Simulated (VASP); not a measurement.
# A VASP study of AlGaAsN (TPSS): structure first, properties next, part 2 of 5

Aim: relax AlGaAsN, then compute properties on the relaxed cell. The cell is invented: it takes the structure of a Materials Project entry for AlGaN2 (space group 156 there), with some of its atoms replaced by other elements, volume scaled by an estimate. It may not be a known or stable phase.

VASP 6.6.1, plane waves and PAW; the level of theory is named at each step.

Still holding for the runs below: The k-mesh is coarse for a metal.

So far. Step 2 (Rough relaxation of the start cell): It ends with a largest force of 0.032 eV/Å and a pressure of 0.05 GPa. The relaxed cell has a = 3.525, c = 6.031 Å (conventional setting).

### 3. Full relaxation (TPSS)

Level of this step: TPSS; plane waves and PAW (As, Ga_d, Al, N); invented cell (VASP).

Properties are meant for the cell that this level of theory prefers, so cell and atoms are relaxed first (ISIF = 3) until forces and stress are small; EDIFFG sets the threshold.

The input, INCAR:

```
SYSTEM = AlGaAsN
PREC = Accurate
ENCUT = 520
EDIFF = 1E-06
NELM = 100
ISMEAR = -1
SIGMA = 0.05
LREAL = .FALSE.
ALGO = Normal
METAGGA = TPSS
LASPH = .TRUE.
NBANDS = 19
LORBIT = 11
LWAVE = .FALSE.
LCHARG = .FALSE.
KPAR = 2
IBRION = 2
NSW = 60
ISIF = 3
EDIFFG = -0.01
```

The input, POSCAR:

```
AlGaAsN
1.0
    3.5249111165      0.0000000000      0.0000000000
   -1.7624555583      3.0526623222      0.0000000000
    0.0000000000      0.0000000000      6.0307835047
As Ga Al N
1 1 1 1
Direct
    0.0000000000      0.0000000000      0.6328150012
    0.6666666700      0.3333333300      0.4423601481
    0.0000000000      0.0000000000      0.0477690356
    0.6666666700      0.3333333300      0.1134558252
```

The input, KPOINTS:

```
Automatic mesh
0
Gamma
7 7 4
0 0 0
```

PAW data sets: As, Ga_d, Al and N (PBE family, release 64).

On the command line:

```console
$ mpirun -np 2 vasp_std
```

The log of the run:

```text
[banner, memory and clock lines left out]
running    2 mpi-ranks, on    1 nodes
 distrk:  each k-point on    1 cores,    2 groups
 distr:  one band on    1 cores,    1 groups

 POSCAR found type information on POSCAR AsGaAlN
 POSCAR found :  4 types and       4 ions
 [... a notice as in an earlier step ...]

 LDA part: xc-table for (None), standard interpolation
 POSCAR, INCAR and KPOINTS ok, starting setup
 FFT: planning ... GRIDC
 FFT: planning ... GRID_SOFT
 FFT: planning ... GRID
 WAVECAR not read
 entering main loop
       N       E                     dE             d eps       ncg     rms          rms(c)
DAV:   1     0.160394353585E+03    0.16039E+03   -0.12156E+04  1067   0.179E+03
DAV:   2    -0.149671176598E+02   -0.17536E+03   -0.16859E+03  1209   0.420E+02
DAV:   3    -0.393998122248E+02   -0.24433E+02   -0.23774E+02  1369   0.139E+02
DAV:   4    -0.404952736424E+02   -0.10955E+01   -0.10904E+01  1421   0.299E+01
DAV:   5    -0.405179273410E+02   -0.22654E-01   -0.22606E-01  1461   0.460E+00    0.774E+00
DAV:   6    -0.433231227051E+02   -0.28052E+01   -0.99878E+00  1223   0.350E+01    0.403E+00
DAV:   7    -0.430915354485E+02    0.23159E+00   -0.35956E+00  1305   0.145E+01    0.233E+00
DAV:   8    -0.430281700602E+02    0.63365E-01   -0.64286E-01  1469   0.872E+00    0.143E+00
DAV:   9    -0.430435587803E+02   -0.15389E-01   -0.11292E-01  1319   0.307E+00    0.307E-01
DAV:  10    -0.430419164024E+02    0.16424E-02   -0.15077E-02  1413   0.175E+00    0.224E-01
DAV:  11    -0.430425901798E+02   -0.67378E-03   -0.12292E-03  1199   0.306E-01    0.690E-02
DAV:  12    -0.430426592609E+02   -0.69081E-04   -0.25698E-04  1526   0.158E-01    0.359E-02
DAV:  13    -0.430426763200E+02   -0.17059E-04   -0.10543E-04  1200   0.905E-02    0.684E-03
DAV:  14    -0.430426763894E+02   -0.69404E-07   -0.64793E-06  1222   0.262E-02
   1 F= -.43042676E+02 E0= -.43041699E+02  d E =-.430427E+02
 curvature:   0.00 expect dE= 0.000E+00 dE for cont linesearch  0.000E+00
 trial: gam= 0.00000 g(F)=  0.218E-02 g(S)=  0.424E-03 ort = 0.000E+00 (trialstep = 0.100E+01)
 search vector abs. value=  0.260E-02
 bond charge predicted
       N       E                     dE             d eps       ncg     rms          rms(c)
DAV:   1    -0.430455383177E+02   -0.28620E-02   -0.29077E-01  1567   0.499E+00    0.282E-01
DAV:   2    -0.430446246789E+02    0.91364E-03   -0.95833E-03  1464   0.158E+00    0.128E-01
DAV:   3    -0.430443061211E+02    0.31856E-03   -0.80686E-04  1613   0.501E-01    0.523E-02
DAV:   4    -0.430442285261E+02    0.77595E-04   -0.21384E-04  1333   0.112E-01    0.149E-02
DAV:   5    -0.430442205531E+02    0.79730E-05   -0.21058E-05  1452   0.479E-02    0.662E-03
DAV:   6    -0.430442201103E+02    0.44285E-06   -0.19028E-06   813   0.145E-02
   2 F= -.43044220E+02 E0= -.43043340E+02  d E =-.154372E-02
[...]
3 F= -.43044271E+02 E0= -.43043416E+02  d E =-.159493E-02
[...]
4 F= -.43044483E+02 E0= -.43043672E+02  d E =-.211560E-03
 trial-energy change:   -0.000212  1 .order   -0.000202   -0.000544    0.000141
 step:   0.8414(harm=  0.8272)  dis= 0.00241  next Energy=   -43.044496 (dE=-0.225E-03)
 bond charge predicted
       N       E                     dE             d eps       ncg     rms          rms(c)
DAV:   1    -0.430445105900E+02   -0.27507E-04   -0.20266E-03  1097   0.398E-01    0.292E-02
DAV:   2    -0.430445028159E+02    0.77741E-05   -0.99904E-05  1302   0.144E-01    0.166E-02
DAV:   3    -0.430444951495E+02    0.76664E-05   -0.11762E-05  1510   0.429E-02    0.452E-03
DAV:   4    -0.430444945331E+02    0.61641E-06   -0.26017E-06   967   0.156E-02
   5 F= -.43044495E+02 E0= -.43043675E+02  d E =-.223210E-03
 curvature:  -0.49 expect dE=-0.377E-05 dE for cont linesearch -0.617E-09
 trial: gam= 0.01426 g(F)=  0.404E-05 g(S)=  0.364E-05 ort = 0.885E-06 (trialstep = 0.100E+01)
 search vector abs. value=  0.783E-05
 reached required accuracy - stopping structural energy minimisation
```

It took 1.8 min on 2 MPI ranks of AMD EPYC 9R45, shared host; peak memory 0.4 GiB; 3.6 min of CPU time.

OUTCAR, selected parts (step 3):

```text
  LATTYP: Found a hexagonal cell.
 ALAT       =     3.5249111165
 C/A-ratio  =     1.7109037094

The static configuration has the point symmetry C_3v.

 Found     28 irreducible k-points:

   k-points           NKPTS =     28   k-points in BZ     NKDIM =     28   number of bands    NBANDS=     19

   dimension x,y,z NGX =    28 NGY =   28 NGZ =   48
   dimension x,y,z NGXF=    56 NGYF=   56 NGZF=   96

   ENCUT  =  520.0 eV  38.22 Ry    6.18 a.u.   6.55  6.55 11.21*2*pi/ulx,y,z

   NELECT =      26.0000    total number of electrons

 E-fermi :   6.4033

 k-point     1 :       0.0000    0.0000    0.0000
  band No.  band energies     occupation
    ...
      8      -1.8667      2.00000
      9       2.4035      2.00000
     10       2.4035      2.00000
     11       4.0920      2.00000
     12       5.1912      2.00000
     13       6.7393      0.00241
     14       6.7393      0.00241
     15       9.8153      0.00000
     16      11.4060      0.00000
     17      11.4060      0.00000
    ...

 k-point     2 :       0.1429    0.0000    0.0000
  band No.  band energies     occupation
    ...
     10       2.2408      2.00000
     11       3.9968      2.00000
     12       4.7500      2.00000
     13       6.1251      1.99237
     14       6.2407      1.92552
     15       9.9992      0.00000
     16      11.1068      0.00000
     17      11.8892      0.00000
     18      11.9034      0.00000
     19      12.7425      0.00000

  Total        0.0031748      0.0031748      0.0167734     -0.0000000      0.0000000     -0.0000000
  in kB        0.0781173      0.0781173      0.4127192     -0.0000000      0.0000000     -0.0000000
  external PRESSURE =       0.1896513 kB  Pullay stress =       0.0000000 kB

  energy-cutoff  :      520.00
  volume of cell :       65.11
      direct lattice vectors                 reciprocal lattice vectors
     3.532719038 -0.000000000 -0.000000000     0.283068081  0.163429446  0.000000000
    -1.766359519  3.059424179  0.000000000     0.000000000  0.326858893 -0.000000000
    -0.000000000  0.000000000  6.024587988     0.000000000  0.000000000  0.165986455

 POSITION                                       TOTAL-FORCE (eV/Angst)
 -----------------------------------------------------------------------------------
     -1.76636      3.05942      3.80835        -0.000000      0.000000      0.002611
      1.76636      1.01981      2.67523         0.000000     -0.000000     -0.004105
     -0.00000      0.00000      0.27877         0.000000     -0.000000     -0.004680
      1.76636      1.01981      0.68645        -0.000000      0.000000      0.006175
 -----------------------------------------------------------------------------------
    total drift:                               -0.000032      0.000008      0.011734

  FREE ENERGIE OF THE ION-ELECTRON SYSTEM (eV)
  ---------------------------------------------------
  free  energy   TOTEN  =       -43.0444945331 eV

  energy  without entropy=      -43.0428554444  energy(sigma->0) =      -43.04367499

 total charge
# of ion       s       p       d       tot
------------------------------------------
    1        1.205   1.717   0.042   2.964
    2        0.850   0.925  10.076  11.851
    3        0.363   0.310   0.000   0.673
    4        1.248   2.430   0.000   3.677
--------------------------------------------------
tot          3.666   5.382  10.117  19.166

[... 2 parts as in an earlier step ...]

[... 7 further parts left out ...]
```

CONTCAR:

```
AlGaAsN
   1.00000000000000
     3.5327190379341631   -0.0000000000001279   -0.0000000000000000
    -1.7663595190173027    3.0594241788459766    0.0000000000000000
    -0.0000000000000000    0.0000000000000000    6.0245879882845337
  As              Ga              Al              N
     1     1     1     1
Direct
     0.0000000000000000    1.0000000000000000    0.6321345326802459
     0.6666666699999979    0.3333333300000021    0.4440523102296712
     0.0000000000000000    0.0000000000000000    0.0462720778607115
     0.6666666699999979    0.3333333300000021    0.1139410893293702
```

Step by step:

| step | energy less that of the first step (eV) | largest force (eV/Å) | pressure (GPa) | volume (Å³) |
| --- | --- | --- | --- | --- |
| 1 | 0.0000 | 0.1678 | 0.24 | 64.89 |
| 2 | -0.0015 | 0.0503 | -0.05 | 65.12 |
| 3 | -0.0016 | 0.0577 | -0.11 | 65.17 |
| 4 | -0.0018 | 0.0039 | 0.09 | 65.10 |
| 5 | -0.0018 | 0.0062 | 0.02 | 65.11 |

| conventional cell, symmetrised | before | after | change |
| --- | --- | --- | --- |
| a (Å) | 3.525 | 3.533 | +0.2 % |
| b (Å) | 3.525 | 3.533 | +0.2 % |
| c (Å) | 6.031 | 6.025 | -0.1 % |
| volume (Å³/atom) | 16.22 | 16.28 | +0.3 % |

The atoms that moved most (Å, as changes of fractional coordinates times the final cell):

| atom | dx | dy | dz | length |
| --- | --- | --- | --- | --- |
| Ga2 | 0.000 | 0.000 | 0.010 | 0.010 |
| Al3 | 0.000 | 0.000 | -0.009 | 0.009 |

The relaxed structure:

```cif
data_structure
_symmetry_space_group_name_H-M 'P 1'
_symmetry_Int_Tables_number 1
_cell_length_a 3.5327
_cell_length_b 3.5327
_cell_length_c 6.0246
_cell_angle_alpha 90.000
_cell_angle_beta 90.000
_cell_angle_gamma 120.000
_cell_volume 65.11
loop_
_atom_site_label
_atom_site_type_symbol
_atom_site_fract_x
_atom_site_fract_y
_atom_site_fract_z
_atom_site_occupancy
As1 As 0.00000 0.00000 0.63213 1
Ga2 Ga 0.66667 0.33333 0.44405 1
Al3 Al 0.00000 0.00000 0.04627 1
N4 N 0.66667 0.33333 0.11394 1
```

This step gave:

```yaml
irreducible_k_points: 28
free_energy_toten: -43.04 eV
energy_at_zero_smearing: -43.04 eV
fermi_energy: 6.403 eV
pressure: 0.01897 GPa
scf_cycles_over_all_ionic_steps: 34
```

It ends with a largest force of 0.006 eV/Å and a pressure of 0.02 GPa.

### 4. Density, ELF and potential (TPSS)

The relaxed cell gets a fresh self-consistent run, on a basis set for its own volume, to fix the density and to check the remaining stress.

Edit INCAR of step 3 so:

```diff
@@ -14,7 +14,5 @@
 LWAVE = .FALSE.
-LCHARG = .FALSE.
-KPAR = 2
-IBRION = 2
-NSW = 60
-ISIF = 3
-EDIFFG = -0.01
+LCHARG = .TRUE.
+ISIF = 2
+LELF = .TRUE.
+LVHAR = .TRUE.
```

The input, POSCAR:

```
AlGaAsN
1.0
    3.5327190379      0.0000000000      0.0000000000
   -1.7663595190      3.0594241788      0.0000000000
    0.0000000000      0.0000000000      6.0245879883
As Ga Al N
1 1 1 1
Direct
    0.0000000000      0.0000000000      0.6321345327
    0.6666666700      0.3333333300      0.4440523102
    0.0000000000      0.0000000000      0.0462720779
    0.6666666700      0.3333333300      0.1139410893
```

KPOINTS is that of step 3.

On the command line:

```console
$ mpirun -np 2 vasp_std
```

The log of the run:

```text
[banner, memory and clock lines left out]
running    2 mpi-ranks, on    1 nodes
 distrk:  each k-point on    2 cores,    1 groups
 distr:  one band on    1 cores,    2 groups

 POSCAR found type information on POSCAR AsGaAlN
 POSCAR found :  4 types and       4 ions
 [... a notice as in an earlier step ...]

 LDA part: xc-table for (None), standard interpolation
|                                                                             |
|           W    W    AA    RRRRR   N    N  II  N    N   GGGG   !!!           |
|           W    W   A  A   R    R  NN   N  II  NN   N  G    G  !!!           |
|           W    W  A    A  R    R  N N  N  II  N N  N  G       !!!           |
|           W WW W  AAAAAA  RRRRR   N  N N  II  N  N N  G  GGG   !            |
|           WW  WW  A    A  R   R   N   NN  II  N   NN  G    G                |
|           W    W  A    A  R    R  N    N  II  N    N   GGGG   !!!           |
|                                                                             |
|     The number of bands has been changed from the values supplied in        |
|     The orbitals not found in the WAVECAR file will be initialized with     |
|     random numbers, which is usually adequate. For correlated               |
|     calculations, however, you should redo the groundstate calculation.     |
|     I found NBANDS = 19. Now, NBANDS = 20.                                  |
|                                                                             |

 POSCAR, INCAR and KPOINTS ok, starting setup
 FFT: planning ... GRIDC
 FFT: planning ... GRID_SOFT
 FFT: planning ... GRID
 WAVECAR not read
 entering main loop
       N       E                     dE             d eps       ncg     rms          rms(c)
DAV:   1     0.163179571857E+03    0.16318E+03   -0.12214E+04  1140   0.173E+03
DAV:   2    -0.131584129106E+02   -0.17634E+03   -0.16793E+03  1204   0.420E+02
DAV:   3    -0.394121200953E+02   -0.26254E+02   -0.25435E+02  1492   0.136E+02
DAV:   4    -0.404840691929E+02   -0.10719E+01   -0.10667E+01  1496   0.282E+01
DAV:   5    -0.405046302820E+02   -0.20561E-01   -0.20545E-01  1492   0.442E+00    0.771E+00
DAV:   6    -0.433216160316E+02   -0.28170E+01   -0.98577E+00  1292   0.334E+01    0.402E+00
DAV:   7    -0.430898943007E+02    0.23172E+00   -0.32598E+00  1420   0.138E+01    0.232E+00
DAV:   8    -0.430302909685E+02    0.59603E-01   -0.60770E-01  1492   0.826E+00    0.143E+00
DAV:   9    -0.430453543027E+02   -0.15063E-01   -0.98615E-02  1380   0.294E+00    0.339E-01
DAV:  10    -0.430438212660E+02    0.15330E-02   -0.13770E-02  1508   0.173E+00    0.213E-01
DAV:  11    -0.430444883514E+02   -0.66709E-03   -0.13053E-03  1280   0.307E-01    0.582E-02
DAV:  12    -0.430445586405E+02   -0.70289E-04   -0.17397E-04  1596   0.122E-01    0.324E-02
DAV:  13    -0.430445763956E+02   -0.17755E-04   -0.85753E-05  1264   0.736E-02    0.615E-03
DAV:  14    -0.430445762111E+02    0.18456E-06   -0.40830E-06  1336   0.219E-02
   1 F= -.43044576E+02 E0= -.43043757E+02  d E =-.163803E-02
```

Run time: 39 s. Hardware: 2 MPI ranks; peak memory 0.31 GiB.

OUTCAR, selected parts (step 4):

```text
  LATTYP: Found a hexagonal cell.
 ALAT       =     3.5327190379
 C/A-ratio  =     1.7053685628

The static configuration has the point symmetry C_3v.

 Found     28 irreducible k-points:

   k-points           NKPTS =     28   k-points in BZ     NKDIM =     28   number of bands    NBANDS=     20

   ENCUT  =  520.0 eV  38.22 Ry    6.18 a.u.   6.57  6.57 11.20*2*pi/ulx,y,z

   NELECT =      26.0000    total number of electrons

 E-fermi :   6.4031

 k-point     1 :       0.0000    0.0000    0.0000
  band No.  band energies     occupation
    ...
      8      -1.8668      2.00000
      9       2.4037      2.00000
     10       2.4037      2.00000
     11       4.0920      2.00000
     12       5.1912      2.00000
     13       6.7389      0.00242
     14       6.7389      0.00242
     15       9.8149      0.00000
     16      11.4059      0.00000
     17      11.4059      0.00000
    ...

 k-point     2 :       0.1429    0.0000    0.0000
  band No.  band energies     occupation
    ...
     10       2.2409      2.00000
     11       3.9967      2.00000
     12       4.7496      2.00000
     13       6.1251      1.99234
     14       6.2404      1.92574
     15       9.9989      0.00000
     16      11.1066      0.00000
     17      11.8891      0.00000
     18      11.9032      0.00000
     19      12.7422      0.00000
    ...

  Total        0.0060109      0.0060109      0.0188015     -0.0000000     -0.0000000     -0.0000000
  in kB        0.1479015      0.1479015      0.4626235     -0.0000000     -0.0000000     -0.0000000
  external PRESSURE =       0.2528088 kB  Pullay stress =       0.0000000 kB

  energy-cutoff  :      520.00
  volume of cell :       65.11
      direct lattice vectors                 reciprocal lattice vectors
     3.532719038  0.000000000  0.000000000     0.283068081  0.163429446  0.000000000
    -1.766359519  3.059424179  0.000000000     0.000000000  0.326858893  0.000000000
     0.000000000  0.000000000  6.024587988     0.000000000  0.000000000  0.165986454

 POSITION                                       TOTAL-FORCE (eV/Angst)
 -----------------------------------------------------------------------------------
      0.00000      0.00000      3.80835         0.000000     -0.000000      0.002762
      1.76636      1.01981      2.67523        -0.000000      0.000000     -0.005340
      0.00000      0.00000      0.27877         0.000000      0.000000     -0.004599
      1.76636      1.01981      0.68645         0.000000      0.000000      0.007176
 -----------------------------------------------------------------------------------
    total drift:                               -0.000032      0.000008      0.011999

  FREE ENERGIE OF THE ION-ELECTRON SYSTEM (eV)
  ---------------------------------------------------
  free  energy   TOTEN  =       -43.0445762111 eV

  energy  without entropy=      -43.0429381779  energy(sigma->0) =      -43.04375719

[... 3 parts as in an earlier step ...]

[... 7 further parts left out ...]
```

This step gave:

```
SCF cycles : 14
bands      : 20
pressure   : 0.02528 GPa
```

Valence electrons inside each PAW sphere by angular momentum. Sphere charges, by row:

| atom | s (e) | p (e) | d (e) | tot (e) |
| --- | --- | --- | --- | --- |
| As1 | 1.205 | 1.717 | 0.042 | 2.964 |
| Ga2 | 0.85 | 0.925 | 10.08 | 11.85 |
| Al3 | 0.363 | 0.31 | 0 | 0.673 |
| N4 | 1.248 | 2.43 | 0 | 3.677 |

Electrostatic potential energy in the ac plane at fractional y = 0.000, with atoms of As and Al within 0.2 Å of it. With pseudopotentials it is smooth inside the atoms' cores, unlike the true potential.

Ten even steps from '0' (-64 eV) to '9' (2 eV), each cell a mean:
```
12589999998752
66789999999876
88899999999988
88999999999998
78899999999987
34689999999864
33369999998633
74258999998435
75258999998435
43368999998533
33589999998753
67899998999887
99999988899999
99999998999999
99999999999999
99999999999999
99999999999999
88899999999988
67889999999876
13689999998752
00278999998620
00168999998510
00268999998610
```
Columns run along a (3.5 Å; values clipped at the 3rd and 97th percentile), rows up along c (6.0 Å). Atoms in or near the plane, at fractional coordinates: As at (0.00, 0.63), Al at (0.00, 0.05).

Valence density in the ac plane at fractional y = 0.000, with atoms of As and Al within 0.2 Å of it. It is the smooth field of the valence electrons, not physical close to the nuclei.

Ten even steps from '0' (-0.25 e/Å³) to '9' (0.65 e/Å³), each cell a mean:
```
44444443444444
55444333334445
66543333334456
77654333334567
99754333334679
99975433345799
67986443456887
04897544457973
03897544568972
46997655568986
89987655567998
88776655566778
66555555555556
44444555554444
44444444444444
33333444443333
33333444443333
33444444444443
34444555554444
33445566555443
33455566655443
23445555555433
33344444444433
```
Columns run along a (3.5 Å), rows up along c (6.0 Å). Atoms in or near the plane, at fractional coordinates: As at (0.00, 0.63), Al at (0.00, 0.05).

ELF in the ac plane at fractional y = 0.000, with atoms of As and Al within 0.2 Å of it. It is the smooth field of the valence electrons, not physical close to the nuclei.

Ten even steps from '_' (0.00) to '@' (0.93), each cell a mean:
```
==--::::::::::::::::::::::--
%%##++--::..........::==**%%
@@@@%%++::..______..--**%%@@
@@@@@@##==..______::++%%@@@@
@@@@@@%%**--____..--**%%@@@@
@@@@@@%%##==..__..==##%%@@@@
####%%%%##++::..::++%%%%%%##
==**##%%%%**--::--**%%%%##++
--++##%%%%**--::==##%%%%##++
++**%%%%%%**==--==**%%%%##**
**##%%%%##++----==**%%%%%%##
**######**==--::--==**######
++******==--::::::--++****++
========--::::::::::--======
::::::::::::::::::::::::::::
............::::::..........
..........::::::::::........
::::::::--------------::::::
..::--====++++++++++====::..
__..--++**************==::__
____::++####****####**++::__
____..++**************==..__
____..--==++++++++++==::____
```
Columns run along a (3.5 Å), rows up along c (6.0 Å). Atoms in or near the plane, at fractional coordinates: As at (0.00, 0.63), Al at (0.00, 0.05).

In this run the pressure is 0.03 GPa, small enough to go on.

(Continued in part 3 of 5.)

[Lines on the potential files, build, host, timing and source positions are cut from VASP's logs without a mark.]

[Logs are printed without paths, hosts, clocks, repeated set-up lines and the standing remarks that a program may print on its own settings, such as how far it seeks lower states.]

[Hosts, paths, dates, database ids (printed as entryN), source tags and the programs' standing remarks are cut or masked in the printed files.]

[A measured line is paired with the nearest computed mode of its activity, which favours agreement.]

[In band tables of VASP the shares of atoms and orbitals are scaled to a sum of 1 inside the atoms' spheres.]
